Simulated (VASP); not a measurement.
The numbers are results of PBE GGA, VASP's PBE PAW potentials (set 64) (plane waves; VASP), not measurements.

VASP input:

INCAR:
```
SYSTEM = Lu
PREC = Accurate
ENCUT = 300
EDIFF = 1E-6
NELM = 100
ALGO = Normal
LREAL = .FALSE.
LASPH = .TRUE.
ISMEAR = 0
SIGMA = 0.1
GGA = PE
LMAXMIX = 6
LWAVE = .FALSE.
LCHARG = .FALSE.
ISIF = 2
```

File KPOINTS:
```
Automatic mesh
0
Gamma
4 4 2
0 0 0
```

File POSCAR:
```
Lu
1
    3.4926390000     0.0000000000     0.0000000000
   -1.7463200000     3.0247140000     0.0000000000
    0.0000000000     0.0000000000    11.2375900000
Lu
4
Direct
 -0.0244230000  -0.0158060000  -0.0004190000
 -0.0085410000  -0.0025410000   0.5064470000
  0.3561310000   0.6721410000   0.2470510000
  0.6768340000   0.3462050000   0.7469200000
```

POTCAR, in this order: Lu_3 (PBE.64 set). Program: vasp_std.

The run wrote:

**OSZICAR**
```
       N       E                     dE             d eps       ncg     rms          rms(c)
DAV:   1     0.127491120465E+03    0.12749E+03   -0.13755E+04  1752   0.151E+03
DAV:   2    -0.331229649922E+01   -0.13080E+03   -0.12812E+03  1632   0.950E+02
DAV:   3    -0.155060616523E+02   -0.12194E+02   -0.11681E+02  1570   0.172E+02
DAV:   4    -0.173970574631E+02   -0.18910E+01   -0.18007E+01  1640   0.367E+01
DAV:   5    -0.177010208369E+02   -0.30396E+00   -0.29000E+00  1632   0.776E+00    0.357E+01
DAV:   6    -0.177942317631E+02   -0.93211E-01   -0.23886E+00  1616   0.117E+01    0.212E+01
DAV:   7    -0.192424648630E+02   -0.14482E+01   -0.19258E+01  1560   0.262E+01    0.156E+01
DAV:   8    -0.177159840970E+02    0.15265E+01   -0.72430E+00  1624   0.191E+01    0.400E+00
DAV:   9    -0.177321668505E+02   -0.16183E-01   -0.56720E-01  1616   0.482E+00    0.135E+00
DAV:  10    -0.177361792329E+02   -0.40124E-02   -0.89187E-02  1616   0.197E+00    0.732E-01
DAV:  11    -0.177373433497E+02   -0.11641E-02   -0.29537E-02  1552   0.116E+00    0.611E-01
DAV:  12    -0.177373026040E+02    0.40746E-04   -0.69538E-03  1704   0.856E-01    0.545E-01
DAV:  13    -0.177367059939E+02    0.59661E-03   -0.62711E-03  1664   0.519E-01    0.669E-02
DAV:  14    -0.177367502701E+02   -0.44276E-04   -0.71469E-04  1576   0.229E-01    0.736E-02
DAV:  15    -0.177367467337E+02    0.35364E-05   -0.12267E-04  1544   0.131E-01    0.549E-02
DAV:  16    -0.177367407738E+02    0.59600E-05   -0.81572E-05  1528   0.764E-02    0.198E-02
DAV:  17    -0.177367398632E+02    0.91061E-06   -0.88964E-06   788   0.447E-02
   1 F= -.17736740E+02 E0= -.17718340E+02  d E =-.368003E-01
```

OUTCAR:
```
------------------------ aborting loop because EDIFF is reached ----------------------------------------
  FORCE on cell =-STRESS in cart. coord.  units (eV):
  Direction    XX          YY          ZZ          XY          YZ          ZX
  --------------------------------------------------------------------------------------
  Total       -0.4291099     -0.3696664     -0.0345222      0.0455397     -0.0345805     -0.0656934
  in kB       -5.7911911     -4.9889530     -0.4659054      0.6145960     -0.4666917     -0.8865862
  external PRESSURE =      -3.7486832 kB  Pullay stress =       0.0000000 kB
  volume of cell :      118.72
      direct lattice vectors                 reciprocal lattice vectors
     3.492639000  0.000000000  0.000000000     0.286316450  0.165304932  0.000000000
    -1.746320000  3.024714000  0.000000000     0.000000000  0.330609770  0.000000000
     0.000000000  0.000000000 11.237590000     0.000000000  0.000000000  0.088987051
 POSITION                                       TOTAL-FORCE (eV/Angst)
 -----------------------------------------------------------------------------------
      1.68862      2.97691     11.23288         0.143988      0.110930     -0.159398
      1.72093      3.01703      5.69124         0.094304      0.063977     -0.352882
      0.07006      2.03303      2.77626        -0.151678     -0.073100      0.233561
      1.75935      1.04717      8.39358        -0.086615     -0.101807      0.278718
 -----------------------------------------------------------------------------------
    total drift:                                0.000108     -0.000016      0.000811
  FREE ENERGIE OF THE ION-ELECTRON SYSTEM (eV)
  ---------------------------------------------------
  free  energy   TOTEN  =       -17.7367398632 eV

  energy  without entropy=      -17.6999395786  energy(sigma->0) =      -17.71833972
```
(Selected blocks of OUTCAR.)

File OUTCAR:
```
 val. band max:        2.7200905903   @ k =   0.0000   0.2500   0.5000

 cond. band min:       2.7637944679   @ k =   0.5000   0.5000   0.5000


 Fermi energy:         2.7234893117

 k-point     1 :       0.0000    0.0000    0.0000
  band No.  band energies     occupation
      1     -24.3153      2.00000
      2     -24.1098      2.00000
      3     -24.0343      2.00000
      4     -23.9518      2.00000
      5     -23.9499      2.00000
      6     -23.8596      2.00000
      7     -23.8493      2.00000
      8     -23.8431      2.00000
      9     -23.8414      2.00000
     10     -23.8019      2.00000
     11     -23.7901      2.00000
     12     -23.7827      2.00000
     13      -3.2600      2.00000
     14      -1.7389      2.00000
     15      -1.6266      2.00000
     16       0.2753      2.00000
     17       3.1617      0.00000
     18       3.5900      0.00000
     19       3.9846      0.00000
     20       4.8150      0.00000
     21       4.8257      0.00000
     22       4.9022      0.00000

 k-point     2 :       0.2500   -0.0000    0.0000
  band No.  band energies     occupation
      1     -24.2385      2.00000
      2     -24.1633      2.00000
      3     -24.1384      2.00000
      4     -24.0491      2.00000
      5     -24.0073      2.00000
      6     -23.9953      2.00000
      7     -23.9495      2.00000
      8     -23.9097      2.00000
      9     -23.9023      2.00000
     10     -23.8844      2.00000
     11     -23.8285      2.00000
     12     -23.8148      2.00000
     13      -1.8704      2.00000
     14      -0.5451      2.00000
     15      -0.4711      2.00000
     16       1.5705      2.00000
     17       2.4628      1.99977
     18       3.0636      0.00000
     19       3.3439      0.00000
     20       3.4760      0.00000
     21       3.8025      0.00000
     22       3.8939      0.00000

 k-point     3 :       0.0000    0.2500    0.0000
  band No.  band energies     occupation
      1     -24.2402      2.00000
...
```

Lu is a metal here, with partly filled bands at the Fermi energy: the printed valence band maximum and conduction band minimum are only levels on this coarse k-mesh, not the edges of a gap. The Lu_3 potential keeps the 4f shell in the core, so no 4f bands appear.

The structure was generated: Lu was put into an ordered model structure, which need not be its known phase. The cell was not relaxed at this level, atoms are displaced from their ideal sites. The k-mesh is coarse (spacing up to 0.52 per Å, 2π included), so the numbers may not be converged in it. The run is one of a series of settings (KPOINTS 4×4×2 Γ-centred mesh against the base run), some of them coarse on purpose.
